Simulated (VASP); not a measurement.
# TiAs (zincblende type) (F-43m) in VASP: a series of runs, part 2 of 2

VASP 6.6.1. Earlier steps stand in the parts before.

## (4) Electric field gradients, PBE (22.72 Å³/atom)

This run uses another cell than the first one, of 22.72 Å³/atom.

The input, INCAR:

```
SYSTEM = TiAs
PREC     = Accurate       ! precision mode
ENCUT    = 400            ! plane-wave cutoff, eV
EDIFF    = 1E-8           ! SCF threshold, eV
ISMEAR   = -1             ! smearing method
SIGMA    = 0.03           ! smearing width, eV
LREAL    = .False.        ! projectors in reciprocal space
LASPH    = .True.         ! aspherical terms in the spheres
NELM     = 120            ! most SCF steps
ALGO     = Normal         ! electronic algorithm
ISIF     = 2              ! what is computed and relaxed
LWAVE    = .False.        ! write WAVECAR
LCHARG   = .False.        ! write CHGCAR
GGA      = PE             ! functional
LEFG     = .True.       
NBANDS   = 16             ! bands
GGA_COMPAT= .False.
```

The input, KPOINTS:

```
regular mesh
0
Gamma
  12 12 12
  0 0 0
```

The input, POSCAR:

```
TiAs
1.0
    0.0000000000      2.8324546781      2.8324546781
    2.8324546781      0.0000000000      2.8324546781
    2.8324546781      2.8324546781      0.0000000000
Ti As
1 1
Direct
    0.0000000000      0.0000000000      0.0000000000
    0.2500000000      0.2500000000      0.2500000000
```

Potentials or basis: VASP PAW PBE potentials, release 64 (Ti_sv, As).

On the command line:

```
cat potpaw_PBE.64/Ti_sv/POTCAR potpaw_PBE.64/As/POTCAR > POTCAR
mpirun -np 1 vasp_std > vasp.out
```

OUTCAR:

```text
SYSTEM = TiAs
   PREC = Accurate
   ENCUT = 400
   EDIFF = 1E-8
   ISMEAR = -1
   LREAL = .False.
   LASPH = .True.
   NELM = 120
   ISIF = 2
   GGA = PE

 ion  position               nearest neighbor table
   1  0.000  0.000  0.000-   2 2.45   2 2.45   2 2.45   2 2.45
   2  0.250  0.250  0.250-   1 2.45   1 2.45   1 2.45   1 2.45

  LATTYP: Found a face centered cubic cell.
 ALAT       =     5.6649093562

  Lattice vectors:

 A1 = (   0.0000000000,   2.8324546781,   2.8324546781)
 A2 = (   2.8324546781,   0.0000000000,   2.8324546781)
 A3 = (   2.8324546781,   2.8324546781,   0.0000000000)

Analysis of symmetry for initial positions (statically):
=====================================================================
 Subroutine PRICEL returns:
 Original cell was already a primitive cell.

 Routine SETGRP: Setting up the symmetry group for a
 face centered cubic supercell.

 Subroutine GETGRP returns: Found 24 space group operations
[... 643 lines left out ...]
  volume of cell :       45.45
      direct lattice vectors                 reciprocal lattice vectors
     0.000000000  2.832454678  2.832454678    -0.176525331  0.176525331  0.176525331
     2.832454678  0.000000000  2.832454678     0.176525331 -0.176525331  0.176525331
     2.832454678  2.832454678  0.000000000     0.176525331  0.176525331 -0.176525331

 POSITION                                       TOTAL-FORCE (eV/Angst)
 -----------------------------------------------------------------------------------
      0.00000      0.00000      0.00000        -0.000000     -0.000000     -0.000000
      1.41623      1.41623      1.41623         0.000000      0.000000      0.000000
 -----------------------------------------------------------------------------------
    total drift:                                0.000000      0.000000      0.000000

  FREE ENERGIE OF THE ION-ELECTRON SYSTEM (eV)
  ---------------------------------------------------
  free  energy   TOTEN  =       -13.0395827342 eV

  energy  without entropy=      -13.0340580136  energy(sigma->0) =      -13.03682037

 Electric field gradients (V/A^2)
---------------------------------------------------------------------
 ion       V_xx      V_yy      V_zz      V_xy      V_xz      V_yz
---------------------------------------------------------------------
   1      -0.000     0.000    -0.000     0.002     0.002     0.002
   2      -0.000     0.000    -0.000    -0.000    -0.000    -0.000
---------------------------------------------------------------------

 Electric field gradients after diagonalization (V/A^2)
 (convention: |V_zz| > |V_xx| > |V_yy|)
----------------------------------------------------------------------
 ion       V_xx      V_yy      V_zz     asymmetry (V_yy - V_xx)/ V_zz
----------------------------------------------------------------------
   1      -0.002    -0.002     0.003       0.000
   2       0.000     0.000    -0.001       0.000
----------------------------------------------------------------------

           NMR quadrupolar parameters

 Cq : quadrupolar parameter    Cq=e*Q*V_zz/h
 eta: asymmetry parameters     (V_yy - V_xx)/ V_zz
 Q  : nuclear electric quadrupole moment in mb (millibarn)
----------------------------------------------------------------------
 ion       Cq(MHz)       eta       Q (mb)
----------------------------------------------------------------------
   1       0.000       0.000       1.000
   2      -0.000       0.000       1.000
----------------------------------------------------------------------
```

OSZICAR:

```text
N       E                     dE             d eps       ncg     rms          rms(c)
DAV:   1     0.113214425197E+03    0.11321E+03   -0.68312E+03  2312   0.865E+02
DAV:   2    -0.798261721786E+01   -0.12120E+03   -0.11587E+03  2488   0.265E+02
DAV:   3    -0.152988522246E+02   -0.73162E+01   -0.72282E+01  3504   0.673E+01
DAV:   4    -0.154754558417E+02   -0.17660E+00   -0.17651E+00  2624   0.953E+00
DAV:   5    -0.154811790709E+02   -0.57232E-02   -0.57230E-02  3592   0.155E+00    0.104E+01
DAV:   6    -0.132480439882E+02    0.22331E+01   -0.99771E+00  2920   0.337E+01    0.478E+00
DAV:   7    -0.130427594657E+02    0.20528E+00   -0.14716E+00  2352   0.141E+01    0.235E+00
DAV:   8    -0.130760415573E+02   -0.33282E-01   -0.21931E-01  3280   0.517E+00    0.136E+00
DAV:   9    -0.130393812064E+02    0.36660E-01   -0.10868E-01  2368   0.398E+00    0.188E-01
DAV:  10    -0.130395600776E+02   -0.17887E-03   -0.51650E-03  2776   0.706E-01    0.918E-02
DAV:  11    -0.130397728904E+02   -0.21281E-03   -0.76095E-04  3120   0.290E-01    0.105E-01
DAV:  12    -0.130395812299E+02    0.19166E-03   -0.46688E-04  2608   0.259E-01    0.704E-03
DAV:  13    -0.130395825014E+02   -0.12715E-05   -0.17332E-05  2992   0.310E-02    0.266E-03
DAV:  14    -0.130395829225E+02   -0.42102E-06   -0.72962E-07  2992   0.856E-03    0.276E-03
DAV:  15    -0.130395827662E+02    0.15624E-06   -0.41387E-07  2856   0.730E-03    0.648E-04
DAV:  16    -0.130395827418E+02    0.24414E-07   -0.24962E-08  2848   0.117E-03    0.311E-04
DAV:  17    -0.130395827342E+02    0.75595E-08   -0.53332E-10  1528   0.202E-04
   1 F= -.13039583E+02 E0= -.13036820E+02  d E =-.552472E-02
```

It took 38 s on 1 thread of Intel Xeon 8481C, shared host; peak memory 0.18 GiB.

Results:

```
Free energy                             : -13.0396 eV
Pressure                                : 4.2 GPa
Band gap on the k mesh                  : zero (an odd number of electrons rules out a gap without spin polarisation)
Largest electric field gradient by atom : under 0.05 V/Å² on every atom
```

Caveat: the cell stands under pressure; an odd number of electrons without spin polarisation forces a metal; a magnetic or distorted state may lie lower.

## (5) Electric field gradients, PBE

This run uses another cell than the first one, of 23.92 Å³/atom.

The input, INCAR:

```
PREC     = Accurate       # precision mode
ENCUT    = 400            # plane-wave cutoff, eV
EDIFF    = 1E-8           # SCF threshold, eV
ISMEAR   = -1             # smearing method
SIGMA    = 0.03           # smearing width, eV
LREAL    = F              # projectors in reciprocal space
LASPH    = T              # aspherical terms in the spheres
NELM     = 120            # most SCF steps
ALGO     = Normal         # electronic algorithm
ISIF     = 2              # what is computed and relaxed
LWAVE    = F              # write WAVECAR
LCHARG   = F              # write CHGCAR
GGA      = PE             # functional
LEFG     = T            
NBANDS   = 16             # bands
GGA_COMPAT= F
```

The input, KPOINTS:

```
regular mesh
0
Gamma
  12 12 12
```

The input, POSCAR:

```
TiAs
1.0
    0.0000000000      2.8812997024      2.8812997024
    2.8812997024      0.0000000000      2.8812997024
    2.8812997024      2.8812997024      0.0000000000
Ti As
1 1
Direct
    0.0000000000      0.0000000000      0.0000000000
    0.2500000000      0.2500000000      0.2500000000
```

Potentials or basis: VASP PAW PBE potentials, release 64 (Ti_sv, As).

On the command line:

```
cat potpaw_PBE.64/Ti_sv/POTCAR potpaw_PBE.64/As/POTCAR > POTCAR
mpirun -np 1 vasp_std > vasp.out
```

OUTCAR:

```text
PREC = Accurate
   ENCUT = 400
   EDIFF = 1E-8
   ISMEAR = -1
   LREAL = F
   LASPH = T
   NELM = 120
   ISIF = 2
   GGA = PE

 ion  position               nearest neighbor table
   1  0.000  0.000  0.000-   2 2.50   2 2.50   2 2.50   2 2.50
   2  0.250  0.250  0.250-   1 2.50   1 2.50   1 2.50   1 2.50

  LATTYP: Found a face centered cubic cell.
 ALAT       =     5.7625994048

  Lattice vectors:

 A1 = (   0.0000000000,   2.8812997024,   2.8812997024)
 A2 = (   2.8812997024,   0.0000000000,   2.8812997024)
 A3 = (   2.8812997024,   2.8812997024,   0.0000000000)

[... 666 lines left out ...]
  free  energy   TOTEN  =       -13.0731203715 eV

  energy  without entropy=      -13.0669192952  energy(sigma->0) =      -13.07001983

 Electric field gradients (V/A^2)
---------------------------------------------------------------------
 ion       V_xx      V_yy      V_zz      V_xy      V_xz      V_yz
---------------------------------------------------------------------
   1      -0.000     0.000     0.000     0.001     0.001     0.001
   2      -0.000    -0.000     0.000    -0.000    -0.000    -0.000
---------------------------------------------------------------------

 Electric field gradients after diagonalization (V/A^2)
 (convention: |V_zz| > |V_xx| > |V_yy|)
----------------------------------------------------------------------
 ion       V_xx      V_yy      V_zz     asymmetry (V_yy - V_xx)/ V_zz
----------------------------------------------------------------------
   1      -0.001    -0.001     0.001       0.000
   2       0.000     0.000    -0.001       0.000
----------------------------------------------------------------------

           NMR quadrupolar parameters

 Cq : quadrupolar parameter    Cq=e*Q*V_zz/h
 eta: asymmetry parameters     (V_yy - V_xx)/ V_zz
 Q  : nuclear electric quadrupole moment in mb (millibarn)
----------------------------------------------------------------------
 ion       Cq(MHz)       eta       Q (mb)
----------------------------------------------------------------------
   1       0.000       0.000       1.000
   2      -0.000       0.000       1.000
----------------------------------------------------------------------
```

OSZICAR:

```text
N       E                     dE             d eps       ncg     rms          rms(c)
DAV:   1     0.114615954111E+03    0.11462E+03   -0.67845E+03  2304   0.852E+02
DAV:   2    -0.777029959342E+01   -0.12239E+03   -0.11705E+03  2536   0.265E+02
DAV:   3    -0.154591338852E+02   -0.76888E+01   -0.75982E+01  3648   0.680E+01
DAV:   4    -0.156353760215E+02   -0.17624E+00   -0.17616E+00  2616   0.935E+00
DAV:   5    -0.156405380808E+02   -0.51621E-02   -0.51618E-02  3568   0.143E+00    0.101E+01
DAV:   6    -0.133373225513E+02    0.23032E+01   -0.10833E+01  2944   0.340E+01    0.512E+00
DAV:   7    -0.130840651675E+02    0.25326E+00   -0.17451E+00  2336   0.151E+01    0.224E+00
DAV:   8    -0.131212813321E+02   -0.37216E-01   -0.28900E-01  3224   0.582E+00    0.156E+00
DAV:   9    -0.130727875528E+02    0.48494E-01   -0.13650E-01  2408   0.437E+00    0.187E-01
DAV:  10    -0.130730971328E+02   -0.30958E-03   -0.64629E-03  2864   0.764E-01    0.997E-02
DAV:  11    -0.130733349214E+02   -0.23779E-03   -0.70915E-04  3128   0.271E-01    0.110E-01
DAV:  12    -0.130731184674E+02    0.21645E-03   -0.53927E-04  2584   0.270E-01    0.633E-03
DAV:  13    -0.130731200467E+02   -0.15793E-05   -0.19130E-05  2968   0.355E-02    0.308E-03
DAV:  14    -0.130731204789E+02   -0.43226E-06   -0.47747E-07  3128   0.531E-03    0.221E-03
DAV:  15    -0.130731204227E+02    0.56182E-07   -0.24509E-07  2832   0.504E-03    0.727E-04
DAV:  16    -0.130731203754E+02    0.47369E-07   -0.30644E-08  2960   0.150E-03    0.268E-04
DAV:  17    -0.130731203715E+02    0.38776E-08   -0.14679E-09  1496   0.461E-04
   1 F= -.13073120E+02 E0= -.13070020E+02  d E =-.620108E-02
```

stdout:

```text
POSCAR found type information on POSCAR TiAs
 POSCAR found :  2 types and       2 ions
 scaLAPACK will be used
 LDA part: xc-table for (Slater+PW92), standard interpolation
 POSCAR, INCAR and KPOINTS ok, starting setup
 FFT: planning ... GRIDC
 FFT: planning ... GRID_SOFT
 FFT: planning ... GRID
 WAVECAR not read
 entering main loop
ion   1

ion   2
```

It took 35 s on 1 thread of Intel Xeon 8481C, shared host; peak memory 0.18 GiB.

What came out:

| Property | Result |
| --- | --- |
| Free energy | -13.0731 eV |
| Pressure | -0.1 GPa |
| Band gap on the k mesh | zero (an odd number of electrons rules out a gap without spin polarisation) |
| Largest electric field gradient by atom | under 0.05 V/Å² on every atom |

Caveat: an odd number of electrons without spin polarisation forces a metal; a magnetic or distorted state may lie lower.

## (6) The runs side by side

```tsv
cell	gap on the mesh (eV)	pressure (GPa)
a = 4.142 Å, angles 60.0°, 2 atoms	none	-3.3
a = 4.006 Å, angles 60.0°, 2 atoms	none	4.2
a = 4.075 Å, angles 60.0°, 2 atoms	none	-0.1
```

Alike in all rows: task electric field gradients; level PBE; potentials or basis VASP PAW PBE potentials, release 64 (Ti_sv, As); no spin polarisation; k mesh 12 × 12 × 12; cutoff (eV) 400; smearing fermi-dirac 0.03 eV.

Caveats: an odd number of electrons without spin polarisation forces a metal; a magnetic or distorted state may lie lower; the cell stands under tension (at least some runs); the cell stands under pressure (at least some runs).

Absolute energies hang on the potentials; compare differences alone.
